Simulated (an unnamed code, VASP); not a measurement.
# Cross-check of GeSe2 between VASP and the unnamed code, part 2 of 2

Aim: how closely do two programs agree when they are given the same cell, functional and k mesh? The cell is taken from a series of runs on this material, whose earlier steps may have relaxed, scaled, displaced or heated it; both programs get it as it stands.

VASP 6.6.1 and the unnamed code.

So far: The structure; the unnamed code: zone-centre phonons, PBE.

## (3) VASP: zone-centre phonons, PBE

Level of this step: PBE; plane waves and PAW (Ge_d, Se) (VASP).

The same cell, functional, mesh and smearing now go to VASP, with its own data sets.

Lines of VASP's logs that name or quote its potential files are left out.

INCAR reads:

```
SYSTEM = GeSe2
PREC = Accurate
ENCUT = 500
EDIFF = 1E-08
NELM = 120
ISMEAR = 1
SIGMA = 0.2
LREAL = .FALSE.
ALGO = Normal
GGA = PE
NBANDS = 19
LORBIT = 11
LWAVE = .FALSE.
LCHARG = .FALSE.
ISIF = 2
IBRION = 8
LASPH = .TRUE.
GGA_COMPAT = .FALSE.
NELMDL = -8
KPAR = 2
```

POSCAR reads:

```
GeSe2
1.0
    3.6754982152      0.0000000000      0.0000000000
   -1.8377491076      3.0606488711      0.0000000000
    0.0000000000      0.0000000000     30.4600000000
Ge Se
1 2
Direct
    0.3330889284      0.6661778569      0.3282994091
    0.6667888691      0.3335777383      0.3832959191
    0.6667888691      0.3335777383      0.2733028992
```

KPOINTS reads:

```
Automatic mesh
0
Gamma
15 15 1
0 0 0
```

Potentials, in the order of the species: Ge_d and Se (PBE family, release 64).

Run with:

```
> mpirun -np 2 vasp_std
```

Numbers of over 12 decimals in the logs are rounded to 6 here.

The program printed:

```text
[banner, memory and clock lines left out]
running    2 mpi-ranks, on    1 nodes
 distrk:  each k-point on    1 cores,    2 groups
 distr:  one band on    1 cores,    1 groups

 POSCAR found type information on POSCAR GeSe
 POSCAR found :  2 types and       3 ions
 LDA part: xc-table for (Slater+PW92), standard interpolation
 POSCAR, INCAR and KPOINTS ok, starting setup
 FFT: planning ... GRIDC
 FFT: planning ... GRID_SOFT
 FFT: planning ... GRID
 WAVECAR not read
 entering main loop
       N       E                     dE             d eps       ncg     rms          rms(c)
DAV:   1     0.180313822526E+03    0.18031E+03   -0.10668E+04  2736   0.117E+03
DAV:   2     0.128563127710E+02   -0.16746E+03   -0.16220E+03  3337   0.227E+02
DAV:   3    -0.103331629280E+02   -0.23189E+02   -0.22993E+02  3226   0.103E+02
DAV:   4    -0.111261054686E+02   -0.79294E+00   -0.78824E+00  3294   0.245E+01
DAV:   5    -0.111578218851E+02   -0.31716E-01   -0.31714E-01  3572   0.458E+00
DAV:   6    -0.111581230531E+02   -0.30117E-03   -0.30117E-03  3461   0.403E-01
DAV:   7    -0.111581421476E+02   -0.19094E-04   -0.19095E-04  3709   0.944E-02
DAV:   8    -0.111581424687E+02   -0.32109E-06   -0.32065E-06  3503   0.103E-02    0.411E+00
DAV:   9    -0.110119468244E+02    0.14620E+00   -0.35169E-01  3551   0.603E+00    0.257E+00
DAV:  10    -0.109948793920E+02    0.17067E-01   -0.11754E-01  2584   0.174E+00    0.343E-01
DAV:  11    -0.109950281978E+02   -0.14881E-03   -0.87689E-03  2896   0.765E-01    0.184E-01
DAV:  12    -0.109951008453E+02   -0.72647E-04   -0.72103E-04  2809   0.175E-01    0.695E-02
DAV:  13    -0.109951652078E+02   -0.64363E-04   -0.24824E-04  3003   0.102E-01    0.253E-02
DAV:  14    -0.109952100658E+02   -0.44858E-04   -0.48779E-05  2567   0.511E-02    0.106E-02
[...]
DAV:  21    -0.109952934237E+02   -0.84225E-06   -0.48340E-09  2754   0.583E-04    0.168E-04
DAV:  22    -0.109952945562E+02   -0.11325E-05   -0.10508E-08  2371   0.435E-04    0.892E-05
DAV:  23    -0.109952949401E+02   -0.38393E-06   -0.19155E-09  2608   0.373E-04    0.105E-04
DAV:  24    -0.109952951406E+02   -0.20046E-06   -0.16244E-09  2495   0.186E-04    0.478E-05
DAV:  25    -0.109952952383E+02   -0.97706E-07    0.13741E-09  2430   0.151E-04    0.437E-05
DAV:  26    -0.109952953159E+02   -0.77569E-07    0.12805E-09  2136   0.942E-05    0.172E-05
DAV:  27    -0.109952953318E+02   -0.15961E-07    0.17912E-09  2235   0.622E-05    0.993E-06
DAV:  28    -0.109952953357E+02   -0.38481E-08    0.18823E-09  1856   0.391E-05
   1 F= -.10995295E+02 E0= -.10998016E+02  d E =0.816308E-02
 Linear response reoptimize wavefunctions to high precision
DAV:   1    -0.109952953368E+02   -0.10705E-08    0.18939E-09  2077   0.262E-05
DAV:   2    -0.109952953368E+02   -0.10914E-10    0.18958E-09  1642   0.165E-05
DAV:   3    -0.109952953368E+02    0.54570E-11    0.18974E-09  1453   0.125E-05
 Linear response DOF=           6
 Linear response progress:
  Degree of freedom:   1/  6
       N       E                     dE             d eps       ncg     rms          rms(c)
RMM:   1    -0.183948765691E+00   -0.18395E+00    0.64311E+00  4866   0.532E+01
RMM:   2    -0.189895672935E+00   -0.59469E-02   -0.10372E-02  7992   0.743E-01    0.522E-02
RMM:   3    -0.189824771687E+00    0.70901E-04   -0.64811E-04  8343   0.221E-01    0.321E-02
RMM:   4    -0.189548420770E+00    0.27635E-03   -0.83043E-05  8497   0.935E-02    0.347E-03
RMM:   5    -0.189550487304E+00   -0.20665E-05   -0.12706E-05  9110   0.359E-02    0.181E-03
RMM:   6    -0.189561899441E+00   -0.11412E-04   -0.26183E-06  9280   0.142E-02    0.569E-04
RMM:   7    -0.189565581506E+00   -0.36821E-05   -0.71388E-07  9222   0.522E-03    0.236E-04
RMM:   8    -0.189566334173E+00   -0.75267E-06   -0.44568E-07  9217   0.235E-03    0.394E-05
RMM:   9    -0.189566644120E+00   -0.30995E-06   -0.28146E-07  9510   0.978E-04    0.267E-05
RMM:  10    -0.189566802569E+00   -0.15845E-06   -0.18159E-07  9398   0.472E-04    0.595E-06
RMM:  11    -0.189566882832E+00   -0.80264E-07   -0.15350E-07  9724   0.225E-04    0.492E-06
RMM:  12    -0.189566953890E+00   -0.71057E-07   -0.85236E-08  9815   0.117E-04    0.156E-06
RMM:  13    -0.189566934886E+00    0.19004E-07   -0.59794E-08  9173   0.637E-05    0.171E-06
RMM:  14    -0.189566950139E+00   -0.15252E-07   -0.42879E-08  9067   0.376E-05    0.922E-07
RMM:  15    -0.189566955354E+00   -0.52152E-08   -0.28872E-08  7584   0.232E-05    0.889E-07
 first order change of Fermi-energy   0.37067E-04
 force on displaced ion       1 direction 1 :  -2.459   0.001   0.000
 Linear response progress:
  Degree of freedom:   2/  6
       N       E                     dE             d eps       ncg     rms          rms(c)
RMM:   1    -0.183532238062E+00   -0.18353E+00    0.64921E+00  2754   0.532E+01
RMM:   2    -0.189493481564E+00   -0.59612E-02   -0.10285E-02  4530   0.744E-01    0.526E-02
RMM:   3    -0.189426110780E+00    0.67371E-04   -0.64248E-04  4739   0.219E-01    0.323E-02
RMM:   4    -0.189149751837E+00    0.27636E-03   -0.84850E-05  4887   0.928E-02    0.347E-03
RMM:   5    -0.189149978714E+00   -0.22688E-06   -0.14697E-05  5265   0.360E-02    0.176E-03
RMM:   6    -0.189160596171E+00   -0.10617E-04   -0.23959E-06  5289   0.141E-02    0.636E-04
RMM:   7    -0.189165514975E+00   -0.49188E-05   -0.51655E-07  5269   0.523E-03    0.234E-04
[...]
Degree of freedom:   3/  6
       N       E                     dE             d eps       ncg     rms          rms(c)
RMM:   1    -0.208960512157E+00   -0.20896E+00    0.63325E+00  2765   0.545E+01
RMM:   2    -0.214689717709E+00   -0.57292E-02   -0.11764E-02  4469   0.758E-01    0.998E-02
RMM:   3    -0.214422840705E+00    0.26688E-03   -0.88771E-04  4796   0.253E-01    0.736E-02
RMM:   4    -0.214228666682E+00    0.19417E-03   -0.22729E-04  4923   0.110E-01    0.401E-02
RMM:   5    -0.213993249674E+00    0.23542E-03   -0.70349E-05  4988   0.679E-02    0.867E-03
RMM:   6    -0.214007195754E+00   -0.13946E-04   -0.11998E-05  5391   0.228E-02    0.364E-03
RMM:   7    -0.214041543854E+00   -0.34348E-04   -0.20474E-06  5231   0.891E-03    0.962E-04
RMM:   8    -0.214041791213E+00   -0.24736E-06   -0.22672E-07  5172   0.422E-03    0.411E-04
RMM:   9    -0.214044852817E+00   -0.30616E-05   -0.22833E-08  5294   0.205E-03    0.125E-04
RMM:  10    -0.214045692328E+00   -0.83951E-06    0.28978E-08  5250   0.112E-03    0.658E-05
RMM:  11    -0.214046098751E+00   -0.40642E-06   -0.41697E-07  5229   0.703E-04    0.466E-05
RMM:  12    -0.214045799060E+00    0.29969E-06   -0.30578E-07  5257   0.437E-04    0.168E-05
RMM:  13    -0.214045882567E+00   -0.83507E-07   -0.30440E-07  5484   0.230E-04    0.118E-05
RMM:  14    -0.214045922117E+00   -0.39550E-07   -0.19940E-07  5230   0.189E-04    0.776E-06
RMM:  15    -0.214045916336E+00    0.57809E-08   -0.13603E-07  5534   0.105E-04    0.555E-06
RMM:  16    -0.214046021833E+00   -0.10550E-06   -0.80341E-08  5280   0.931E-05    0.271E-06
RMM:  17    -0.214046019112E+00    0.27206E-08   -0.47286E-08  5467   0.460E-05    0.161E-06
 first order change of Fermi-energy   0.40514E-03
 force on displaced ion       1 direction 3 :   0.000   0.029  -5.326
 Linear response progress:
  Degree of freedom:   4/  6
       N       E                     dE             d eps       ncg     rms          rms(c)
RMM:   1    -0.755095564622E-01   -0.75510E-01    0.48567E-02  9613   0.127E+00
RMM:   2    -0.754449768474E-01    0.64580E-04   -0.37978E-03  7527   0.321E-01    0.912E-02
RMM:   3    -0.756682473330E-01   -0.22327E-03   -0.16031E-04  7811   0.715E-02    0.476E-02
RMM:   4    -0.759825642423E-01   -0.31432E-03   -0.55334E-05  8499   0.427E-02    0.689E-03
RMM:   5    -0.759896280877E-01   -0.70638E-05   -0.20732E-06  8787   0.918E-03    0.193E-03
RMM:   6    -0.759895611236E-01    0.66964E-07   -0.14972E-07  8871   0.233E-03    0.959E-04
RMM:   7    -0.759933295902E-01   -0.37685E-05   -0.12597E-07  8805   0.999E-04    0.575E-04
RMM:   8    -0.759959352684E-01   -0.26057E-05   -0.27757E-07  8702   0.530E-04    0.106E-04
RMM:   9    -0.759965418632E-01   -0.60659E-06    0.48213E-10  9029   0.172E-04    0.412E-05
RMM:  10    -0.759964222189E-01    0.11964E-06    0.65733E-08  8832   0.791E-05    0.103E-05
RMM:  11    -0.759964697895E-01   -0.47571E-07    0.37251E-08  9511   0.233E-05    0.600E-06
RMM:  12    -0.759965280538E-01   -0.58264E-07    0.41923E-09  8676   0.110E-05    0.854E-07
RMM:  13    -0.759965263537E-01    0.17002E-08    0.14754E-08  7671   0.256E-06    0.404E-07
 first order change of Fermi-energy  -0.77156E-05
 force on displaced ion       2 direction 1 :   0.941   0.007   0.000
 Linear response progress:
  Degree of freedom:   5/  6
       N       E                     dE             d eps       ncg     rms          rms(c)
RMM:   1    -0.747675483847E-01   -0.74768E-01    0.45511E-02  5450   0.127E+00
RMM:   2    -0.745278187168E-01    0.23973E-03   -0.38168E-03  4263   0.326E-01    0.906E-02
RMM:   3    -0.747617444324E-01   -0.23393E-03   -0.16497E-04  4392   0.739E-02    0.476E-02
RMM:   4    -0.750716303977E-01   -0.30989E-03   -0.59260E-05  4899   0.428E-02    0.129E-02
RMM:   5    -0.750825296765E-01   -0.10899E-04   -0.62513E-06  4851   0.111E-02    0.521E-03
RMM:   6    -0.750837780350E-01   -0.12484E-05   -0.84059E-07  4912   0.594E-03    0.117E-03
RMM:   7    -0.750860273561E-01   -0.22493E-05   -0.18408E-07  5051   0.143E-03    0.498E-04
RMM:   8    -0.750911462542E-01   -0.51189E-05   -0.69583E-08  4856   0.750E-04    0.841E-05
RMM:   9    -0.750914422900E-01   -0.29604E-06   -0.26061E-08  4975   0.229E-04    0.348E-05
RMM:  10    -0.750913819019E-01    0.60388E-07   -0.34568E-09  4990   0.104E-04    0.113E-05
RMM:  11    -0.750914219417E-01   -0.40040E-07    0.42483E-09  5096   0.367E-05    0.742E-06
RMM:  12    -0.750914947318E-01   -0.72790E-07    0.59553E-09  5062   0.355E-05    0.374E-06
RMM:  13    -0.750914963315E-01   -0.15996E-08    0.17139E-08  5138   0.202E-05    0.299E-06
 first order change of Fermi-energy  -0.53539E-01
 force on displaced ion       2 direction 2 :  -0.000   0.698  -0.223
 Linear response progress:
  Degree of freedom:   6/  6
       N       E                     dE             d eps       ncg     rms          rms(c)
RMM:   1    -0.120543912107E+00   -0.12054E+00    0.57954E-02  5088   0.146E+00
RMM:   2    -0.118687565475E+00    0.18563E-02   -0.58713E-03  4554   0.353E-01    0.899E-02
RMM:   3    -0.118666866897E+00    0.20699E-04   -0.18756E-04  4685   0.733E-02    0.529E-02
RMM:   4    -0.118665256329E+00    0.16106E-05   -0.95518E-05  4678   0.378E-02    0.367E-02
RMM:   5    -0.118657547106E+00    0.77092E-05   -0.22916E-05  4862   0.230E-02    0.794E-03
RMM:   6    -0.118675677579E+00   -0.18130E-04   -0.95737E-07  4608   0.747E-03    0.297E-03
RMM:   7    -0.118680751165E+00   -0.50736E-05   -0.28549E-07  4907   0.346E-03    0.545E-04
RMM:   8    -0.118680220020E+00    0.53114E-06   -0.29918E-08  4633   0.155E-03    0.335E-04
RMM:   9    -0.118681524928E+00   -0.13049E-05   -0.79410E-08  4995   0.110E-03    0.162E-04
RMM:  10    -0.118683166101E+00   -0.16412E-05   -0.34555E-08  4733   0.651E-04    0.104E-04
RMM:  11    -0.118684365219E+00   -0.11991E-05   -0.50923E-08  5132   0.453E-04    0.671E-05
RMM:  12    -0.118684728043E+00   -0.36282E-06   -0.64587E-08  4850   0.285E-04    0.291E-05
RMM:  13    -0.118684782272E+00   -0.54229E-07    0.31157E-08  5198   0.152E-04    0.201E-05
RMM:  14    -0.118684769879E+00    0.12393E-07    0.98125E-08  5259   0.944E-05    0.857E-06
RMM:  15    -0.118684833734E+00   -0.63855E-07    0.52895E-08  5219   0.754E-05    0.491E-06
RMM:  16    -0.118684851367E+00   -0.17633E-07    0.24611E-08  5230   0.300E-05    0.237E-06
RMM:  17    -0.118684853246E+00   -0.18788E-08   -0.48734E-09  5168   0.256E-05    0.173E-06
 first order change of Fermi-energy   0.37884E-01
 force on displaced ion       2 direction 3 :   0.000  -0.232  -6.372
 Linear response finished
```

Parts of OUTCAR (step 3):

```text
ion  position               nearest neighbor table
   1  0.333  0.666  0.328-   3 2.64   2 2.64   3 2.69   3 2.69   2 2.69   2 2.69
   2  0.667  0.334  0.383-   1 2.64   1 2.69   1 2.69
   3  0.667  0.334  0.273-   1 2.64   1 2.69   1 2.69

  LATTYP: Found a base centered orthorhombic cell.
 ALAT       =     3.6754982152
 B/A-ratio  =     1.6654334688
 C/A-ratio  =     8.2873118735

 Subroutine GETGRP returns: Found  4 space group operations
 (whereof  2 operations were pure point group operations)

The static configuration has the point symmetry C_1h.
 The point group associated with its full space group is C_2v.

 Found     64 irreducible k-points:

   k-points           NKPTS =     64   k-points in BZ     NKDIM =     64   number of bands    NBANDS=     19

   dimension x,y,z NGX =    28 NGY =   28 NGZ =  224
   dimension x,y,z NGXF=    56 NGYF=   56 NGZF=  448

   ENCUT  =  500.0 eV  36.75 Ry    6.06 a.u.   6.70  6.51 55.54*2*pi/ulx,y,z

   NELECT =      26.0000    total number of electrons

 k-points in reciprocal lattice and weights: Automatic mesh
   0.00000000  0.00000000  0.00000000       0.004
   0.06666667 -0.00000000  0.00000000       0.018
   0.13333333  0.00000000  0.00000000       0.018
   0.20000000  0.00000000  0.00000000       0.018
   0.26666667  0.00000000  0.00000000       0.018
   0.33333333  0.00000000  0.00000000       0.018
   0.40000000 -0.00000000  0.00000000       0.018
   0.46666667  0.00000000  0.00000000       0.018
   0.00000000  0.06666667  0.00000000       0.009
[...]
0.00000000  0.46666667  0.00000000       0.009
   0.06666667  0.46666667  0.00000000       0.009

 average (electrostatic) potential at core
       1 -83.3431       2 -61.8248       3 -61.8248

  Total       -1.5924671     -0.5790109      0.0318383      0.0000000      0.0000000      0.0000000
  in kB       -7.4459726     -2.7073080      0.1488676      0.0000000      0.0000000      0.0000000
  external PRESSURE =      -3.3348043 kB  Pullay stress =       0.0000000 kB

  energy-cutoff  :      500.00
  volume of cell :      342.66
      direct lattice vectors                 reciprocal lattice vectors
     3.675498215  0.000000000  0.000000000     0.272071959  0.163364052  0.000000000
    -1.837749108  3.060648871  0.000000000     0.000000000  0.326728103  0.000000000
     0.000000000  0.000000000 30.460000000     0.000000000  0.000000000  0.032829941

 POSITION                                       TOTAL-FORCE (eV/Angst)
 -----------------------------------------------------------------------------------
     -0.00000      2.03894     10.00000         0.000000     -0.001401      0.000000
      1.83775      1.02096     11.67519         0.000000      0.000700      0.014501
      1.83775      1.02096      8.32481         0.000000      0.000700     -0.014501
 -----------------------------------------------------------------------------------
    total drift:                                0.000002     -0.001515     -0.000181

 Eigenvectors and eigenvalues of the dynamical matrix
 ----------------------------------------------------

   1 f  =    5.593170 THz    35.142926 2PiTHz  186.568085 cm-1    23.131484 meV
             X         Y         Z           dx          dy          dz
     -0.000000  2.038937 10.000000    -0.000000    0.072967   -0.000000
      1.837749  1.020964 11.675194     0.000000   -0.034944   -0.704356
      1.837749  1.020964  8.324806     0.000000   -0.034944    0.704356

   2 f  =    5.123315 THz    32.190736 2PiTHz  170.895386 cm-1    21.188318 meV
             X         Y         Z           dx          dy          dz
     -0.000000  2.038937 10.000000    -0.000000    0.000000    0.826563
      1.837749  1.020964 11.675194     0.000000   -0.020867   -0.397444
      1.837749  1.020964  8.324806     0.000000    0.020867   -0.397444

   3 f  =    3.825846 THz    24.038498 2PiTHz  127.616477 cm-1    15.822419 meV
             X         Y         Z           dx          dy          dz
     -0.000000  2.038937 10.000000    -0.000000   -0.824204    0.000000
      1.837749  1.020964 11.675194     0.000000    0.395551   -0.062315
      1.837749  1.020964  8.324806     0.000000    0.395551    0.062315

   4 f  =    3.464128 THz    21.765759 2PiTHz  115.550876 cm-1    14.326476 meV
             X         Y         Z           dx          dy          dz
     -0.000000  2.038937 10.000000     0.830535   -0.000000    0.000000
      1.837749  1.020964 11.675194    -0.393834    0.000000    0.000000
      1.837749  1.020964  8.324806    -0.393834    0.000000    0.000000

   5 f/i=    0.001668 THz     0.010481 2PiTHz    0.055642 cm-1     0.006899 meV
             X         Y         Z           dx          dy          dz
     -0.000000  2.038937 10.000000     0.000000    0.561573    0.000000
      1.837749  1.020964 11.675194     0.000000    0.585079    0.000061
      1.837749  1.020964  8.324806     0.000000    0.585079   -0.000061

   6 f/i=    0.006224 THz     0.039107 2PiTHz    0.207615 cm-1     0.025741 meV
             X         Y         Z           dx          dy          dz
     -0.000000  2.038937 10.000000     0.000000   -0.000000    0.562336
      1.837749  1.020964 11.675194     0.000000    0.000599    0.584713
      1.837749  1.020964  8.324806     0.000000   -0.000599    0.584713

   7 f/i=    0.017782 THz     0.111726 2PiTHz    0.593134 cm-1     0.073539 meV
             X         Y         Z           dx          dy          dz
     -0.000000  2.038937 10.000000     0.556966   -0.000000   -0.000000
      1.837749  1.020964 11.675194     0.587277   -0.000000   -0.000000
      1.837749  1.020964  8.324806     0.587277   -0.000000   -0.000000

   8 f/i=    3.001176 THz    18.856943 2PiTHz  100.108444 cm-1    12.411860 meV
             X         Y         Z           dx          dy          dz
     -0.000000  2.038937 10.000000    -0.000000   -0.000000    0.023926
      1.837749  1.020964 11.675194    -0.000000    0.706799   -0.012229
      1.837749  1.020964  8.324806     0.000000   -0.706799   -0.012229

   9 f/i=    3.090395 THz    19.417522 2PiTHz  103.084469 cm-1    12.780840 meV
             X         Y         Z           dx          dy          dz
     -0.000000  2.038937 10.000000     0.000000   -0.000000    0.000000
      1.837749  1.020964 11.675194     0.707107    0.000000    0.000000
      1.837749  1.020964  8.324806    -0.707107   -0.000000    0.000000

 ELASTIC MODULI CONTR FROM IONIC RELAXATION (kBar)
 Direction    XX          YY          ZZ          XY          YZ          ZX
 --------------------------------------------------------------------------------
 XX          -3.8474     -5.6517    -31.2846      0.0000     -0.0000     -0.0000
 YY          -5.6517     -8.6656    -44.1474      0.0000     -0.0000     -0.0000
 ZZ         -31.2846    -44.1474   -263.3845      0.0000     -0.0000     -0.0000
 XY           0.0000      0.0000      0.0000     -0.3009     -0.0000     -0.0000
 YZ          -0.0000     -0.0000     -0.0000     -0.0000     -0.1476     -0.0000
 ZX          -0.0000     -0.0000     -0.0000     -0.0000     -0.0000     -0.0000
 --------------------------------------------------------------------------------
```

## (4) Comparison

Known differences besides the potentials themselves: the unnamed code cuts the interaction across the vacuum, VASP repeats the sheet without a dipole correction; the data sets hold 46 valence electrons in the unnamed code (on its PAW soft_1 files) and 26 in VASP; the cutoff is 420 eV in the unnamed code and 500 eV in VASP. Total energies have different zeros and are not compared.

The two programs side by side:

```
                                              quantity  unnamed   VASP  difference
optical mode 1 (imaginary, printed as negative) (cm⁻¹)  -103.0  -103.1         0.0
optical mode 2 (imaginary, printed as negative) (cm⁻¹)   -99.9  -100.1        +0.2
                                 optical mode 3 (cm⁻¹)   114.1   115.6     -1.24 %
                                 optical mode 4 (cm⁻¹)   127.3   127.6     -0.21 %
                                 optical mode 5 (cm⁻¹)   170.9   170.9     -0.01 %
                                 optical mode 6 (cm⁻¹)   186.2   186.6     -0.22 %
```

Modes are paired by rising frequency, not by their patterns, so a pair may set unlike modes beside each other; they are those without the splitting of longitudinal modes. Where the cell holds vacuum, a pressure given here is an average over it and none of the material.

## (5) Summary of results

```json
{
  "r.m.s. difference of the optical zone-centre modes, each program's sorted by frequency (zone-centre phonons, PBE)": "0.63 cm⁻¹",
  "difference in optical mode 3 (zone-centre phonons, PBE)": "-1.2 %"
}
```

**Reading.** The r.m.s. difference of the optical zone-centre modes, each program's sorted by frequency is 0.63 cm⁻¹ (zone-centre phonons, PBE). The data sets hold unlike numbers of valence electrons (46 in the unnamed code and 26 in VASP), so part of the differences may come from the potentials. Among the rows given in per cent, the largest difference of the zone-centre phonons, PBE pair is in optical mode 3, -1.2 %. How closely two codes agree says nothing of how well the functional describes the real material.

[Lines on the potential files, build, host, timing and source positions are cut from VASP's logs without a mark.]

[Logs are printed without paths, hosts, clocks, repeated set-up lines and the standing remarks that a program may print on its own settings, such as how far it seeks lower states.]

[Hosts, paths, dates, database ids (printed as entryN), source tags and the programs' standing remarks are cut or masked in the printed files.]

[VASP runs that did not converge can be left out without a line of their own.]
